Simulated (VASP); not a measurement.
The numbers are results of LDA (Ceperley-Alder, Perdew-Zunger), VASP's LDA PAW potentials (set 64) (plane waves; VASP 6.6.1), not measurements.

Input for VASP

INCAR:
```
# general
SYSTEM   =  TiSe2
PREC     =  Accurate
ENCUT    =  400   # plane-wave cut-off (eV)
LREAL    =  .FALSE.   # projection in real space or not
LASPH    =  .TRUE.   # aspherical one-centre terms

# electronic loop
EDIFF    =  1E-6
NELM     =  100   # most electronic steps
ALGO     =  Normal
LMAXMIX  =  4   # l cut-off of mixed one-centre charges

# smearing
ISMEAR   =  1
SIGMA    =  0.1   # width (eV)

# ions
IBRION   =  2
NSW      =  60
ISIF     =  3   # ions, shape and volume
EDIFFG   =  -0.02

# output
LWAVE    =  .FALSE.
LCHARG   =  .FALSE.
```

**POSCAR**
```
TiSe2
1
    1.7157265398    -2.9717256029     0.0000000000
    1.7157265398     2.9717256029    -0.0000000000
   -0.0000000000    -0.0000000000     5.7469284337
Ti Se
1 2
Direct
  0.0000000000   1.0000000000   0.0000000000
  0.3333330000   0.6666670000   0.2669844493
  0.6666670000   0.3333330000   0.7330155507
```

### KPOINTS
```
Automatic mesh
0
G
9 9 5
0 0 0
```

POTCAR, in this order: Ti_sv Se (LDA.64 set). Program: vasp_std.

The resulting files:

File OSZICAR:
```
       N       E                     dE             d eps       ncg     rms          rms(c)
DAV:   1     0.176759860275E+03    0.17676E+03   -0.10303E+04  1600   0.125E+03
DAV:   2    -0.642135144606E+01   -0.18318E+03   -0.18131E+03  1752   0.341E+02
DAV:   3    -0.226020805384E+02   -0.16181E+02   -0.15879E+02  2560   0.938E+01
DAV:   4    -0.229717685092E+02   -0.36969E+00   -0.36958E+00  1904   0.144E+01
DAV:   5    -0.229868259945E+02   -0.15057E-01   -0.15056E-01  2576   0.239E+00    0.130E+01
DAV:   6    -0.218817603719E+02    0.11051E+01   -0.42432E+01  2152   0.478E+01    0.104E+01
DAV:   7    -0.205705414968E+02    0.13112E+01   -0.24946E+01  2248   0.335E+01    0.485E+00
DAV:   8    -0.203665707668E+02    0.20397E+00   -0.28670E+00  1992   0.130E+01    0.162E+00
DAV:   9    -0.203365849430E+02    0.29986E-01   -0.26331E-01  2000   0.416E+00    0.375E-01
DAV:  10    -0.203368612116E+02   -0.27627E-03   -0.13258E-02  1856   0.107E+00    0.185E-01
DAV:  11    -0.203368892485E+02   -0.28037E-04   -0.85587E-03  2320   0.607E-01    0.137E-01
DAV:  12    -0.203366072400E+02    0.28201E-03   -0.15948E-03  2144   0.263E-01    0.345E-02
DAV:  13    -0.203366077854E+02   -0.54531E-06   -0.34339E-05  1880   0.481E-02    0.129E-02
DAV:  14    -0.203366052253E+02    0.25601E-05   -0.16907E-05  2072   0.275E-02    0.273E-03
DAV:  15    -0.203366052393E+02   -0.14060E-07   -0.30409E-07   984   0.533E-03
   1 F= -.20336605E+02 E0= -.20336276E+02  d E =-.203366E+02
       N       E                     dE             d eps       ncg     rms          rms(c)
DAV:   1    -0.203918771091E+02   -0.55272E-01   -0.12659E+00  1616   0.140E+01    0.213E+00
DAV:   2    -0.203901305819E+02    0.17465E-02   -0.11536E+00  2200   0.905E+00    0.138E+00
DAV:   3    -0.203383756634E+02    0.51755E-01   -0.43531E-01  2264   0.429E+00    0.425E-01
DAV:   4    -0.203355642078E+02    0.28115E-02   -0.20507E-02  1696   0.128E+00    0.885E-02
DAV:   5    -0.203360457014E+02   -0.48149E-03   -0.31790E-03  2280   0.304E-01    0.105E-01
DAV:   6    -0.203362616945E+02   -0.21599E-03   -0.36099E-04  2432   0.128E-01    0.692E-02
DAV:   7    -0.203364227096E+02   -0.16102E-03   -0.29970E-04  2592   0.892E-02    0.332E-02
DAV:   8    -0.203364189028E+02    0.38068E-05   -0.14489E-04  2024   0.640E-02    0.994E-03
DAV:   9    -0.203364193901E+02   -0.48733E-06   -0.37466E-06  1848   0.166E-02
   2 F= -.20336419E+02 E0= -.20336134E+02  d E =0.185849E-03
       N       E                     dE             d eps       ncg     rms          rms(c)
DAV:   1    -0.203523587072E+02   -0.15940E-01   -0.33739E-01  1616   0.716E+00    0.106E+00
DAV:   2    -0.203491411494E+02    0.32176E-02   -0.24434E-01  2160   0.428E+00    0.668E-01
DAV:   3    -0.203388156468E+02    0.10326E-01   -0.11179E-01  2232   0.215E+00    0.277E-01
DAV:   4    -0.203376340469E+02    0.11816E-02   -0.90587E-03  1760   0.873E-01    0.593E-02
DAV:   5    -0.203377791534E+02   -0.14511E-03   -0.73845E-04  2048   0.178E-01    0.479E-02
DAV:   6    -0.203378475629E+02   -0.68410E-04   -0.11482E-04  2712   0.512E-02    0.370E-02
DAV:   7    -0.203378875730E+02   -0.40010E-04   -0.54595E-05  2024   0.555E-02    0.614E-03
DAV:   8    -0.203378911240E+02   -0.35509E-05   -0.32320E-05  2312   0.249E-02    0.628E-03
DAV:   9    -0.203378913608E+02   -0.23682E-06   -0.18177E-06  1216   0.114E-02
   3 F= -.20337891E+02 E0= -.20337584E+02  d E =-.128612E-02
       N       E                     dE             d eps       ncg     rms          rms(c)
DAV:   1    -0.203382006416E+02   -0.30952E-03   -0.85958E-03  2072   0.979E-01    0.125E-01
DAV:   2    -0.203381327160E+02    0.67926E-04   -0.31181E-03  1896   0.502E-01    0.739E-02
DAV:   3    -0.203380094576E+02    0.12326E-03   -0.13795E-03  2080   0.245E-01    0.321E-02
DAV:   4    -0.203379929537E+02    0.16504E-04   -0.13722E-04  2104   0.105E-01    0.116E-02
DAV:   5    -0.203379952756E+02   -0.23219E-05   -0.11383E-05  2080   0.241E-02    0.599E-03
DAV:   6    -0.203379962136E+02   -0.93795E-06   -0.25989E-06  1488   0.762E-03
   4 F= -.20337996E+02 E0= -.20337707E+02  d E =-.104853E-03
       N       E                     dE             d eps       ncg     rms          rms(c)
DAV:   1    -0.203396883224E+02   -0.16930E-02   -0.68290E-02  2064   0.276E+00    0.352E-01
DAV:   2    -0.203391548974E+02    0.53343E-03   -0.25147E-02  1880   0.143E+00    0.209E-01
DAV:   3    -0.203381590789E+02    0.99582E-03   -0.10885E-02  2072   0.691E-01    0.882E-02
DAV:   4    -0.203380350771E+02    0.12400E-03   -0.10509E-03  2064   0.290E-01    0.328E-02
DAV:   5    -0.203380539841E+02   -0.18907E-04   -0.90791E-05  2080   0.673E-02    0.173E-02
DAV:   6    -0.203380616648E+02   -0.76807E-05   -0.22781E-05  2576   0.219E-02    0.104E-02
DAV:   7    -0.203380633352E+02   -0.16704E-05   -0.30567E-06  1376   0.146E-02    0.151E-03
DAV:   8    -0.203380633873E+02   -0.52083E-07   -0.91989E-07   896   0.582E-03
   5 F= -.20338063E+02 E0= -.20337825E+02  d E =-.172027E-03
       N       E                     dE             d eps       ncg     rms          rms(c)
DAV:   1    -0.203382108003E+02   -0.14747E-03   -0.54940E-03  2064   0.780E-01    0.100E-01
DAV:   2    -0.203381654822E+02    0.45318E-04   -0.19751E-03  1896   0.400E-01    0.591E-02
DAV:   3    -0.203380882700E+02    0.77212E-04   -0.88717E-04  2080   0.197E-01    0.264E-02
DAV:   4    -0.203380770375E+02    0.11233E-04   -0.91441E-05  2120   0.853E-02    0.933E-03
DAV:   5    -0.203380784914E+02   -0.14539E-05   -0.72673E-06  2040   0.197E-02    0.465E-03
DAV:   6    -0.203380790671E+02   -0.57565E-06   -0.15787E-06  1232   0.607E-03
   6 F= -.20338079E+02 E0= -.20337826E+02  d E =-.187706E-03
```

File OUTCAR:
```
------------------------ aborting loop because EDIFF is reached ----------------------------------------
  FORCE on cell =-STRESS in cart. coord.  units (eV):
  Direction    XX          YY          ZZ          XY          YZ          ZX
  --------------------------------------------------------------------------------------
  Total       -0.0247340     -0.0247340      0.0409733     -0.0000000      0.0000000      0.0000000
  in kB       -0.6692481     -0.6692481      1.1086467     -0.0000000      0.0000000      0.0000000
  external PRESSURE =      -0.0766165 kB  Pullay stress =       0.0000000 kB
  volume of cell :       59.21
      direct lattice vectors                 reciprocal lattice vectors
     1.722336810 -2.983174928  0.000000000     0.290303265 -0.167606665  0.000000000
     1.722336810  2.983174928 -0.000000000     0.290303265  0.167606665 -0.000000000
    -0.000000000  0.000000000  5.762240820     0.000000000  0.000000000  0.173543597
  FREE ENERGIE OF THE ION-ELECTRON SYSTEM (eV)
  ---------------------------------------------------
  free  energy   TOTEN  =       -20.3380790671 eV

  energy  without entropy=      -20.3373205603  energy(sigma->0) =      -20.33782623

 reached required accuracy - stopping structural energy minimisation
```
(Selected blocks of OUTCAR.)

### CONTCAR
```
TiSe2
   1.00000000000000
     1.7223368102698531   -2.9831749279471707    0.0000000000000000
     1.7223368102698531    2.9831749279471707   -0.0000000000000000
    -0.0000000000000000    0.0000000000000000    5.7622408195409189
  Ti              Se
     1     2
Direct
     0.0000000000000000    0.0000000000000000    0.0000000000000000
     0.3333330000000032    0.6666669999999968    0.2664619326245944
     0.6666669999999968    0.3333330000000032    0.7335380673754057
```

### OUTCAR
```
 val. band max:        5.6451588073   @ k =   0.4444   0.0000   0.4000

 cond. band min:       5.6987363560   @ k =   0.0000   0.4444   0.2000


 Fermi energy:         5.6907643145

 k-point     1 :       0.0000    0.0000    0.0000
  band No.  band energies     occupation
      1     -50.9379      2.00000
      2     -27.5909      2.00000
      3     -27.5564      2.00000
      4     -27.5564      2.00000
      5      -8.6597      2.00000
      6      -6.8871      2.00000
      7      -0.1389      2.00000
      8       3.4544      2.00000
      9       3.4544      2.00000
     10       6.2585     -0.00000
     11       6.2585     -0.00000
     12       6.2806     -0.00000
     13       6.2982     -0.00000
     14       6.4622     -0.00000
     15       6.4622     -0.00000
     16       9.1968      0.00000

 k-point     2 :       0.1111    0.0000    0.0000
  band No.  band energies     occupation
      1     -50.9362      2.00000
      2     -27.5876      2.00000
      3     -27.5713      2.00000
      4     -27.5597      2.00000
      5      -8.5096      2.00000
      6      -6.8388      2.00000
      7       0.0561      2.00000
      8       3.1238      2.00000
      9       3.4940      2.00000
     10       5.0238      2.00000
     11       5.5886      2.05450
     12       6.0884     -0.00000
     13       6.2294     -0.00000
     14       6.8340     -0.00000
     15       6.9746     -0.00000
     16       8.9783      0.00000

 k-point     3 :       0.2222    0.0000    0.0000
  band No.  band energies     occupation
      1     -50.9325      2.00000
      2     -27.6089      2.00000
      3     -27.5790      2.00000
      4     -27.5681      2.00000
      5      -8.0900      2.00000
      6      -6.7175      2.00000
      7       0.6080      2.00000
      8       2.4031      2.00000
      9       3.2632      2.00000
     10       3.5641      2.00000
     11       4.9186      2.00000
     12       5.2290      2.00000
     13       6.0733     -0.00000
...
```

The compound is TiSe2 in the 1T layered structure. This run relaxes it. Symmetry was kept, so distortions that lower it aren't found. The start is the result of an earlier pass.
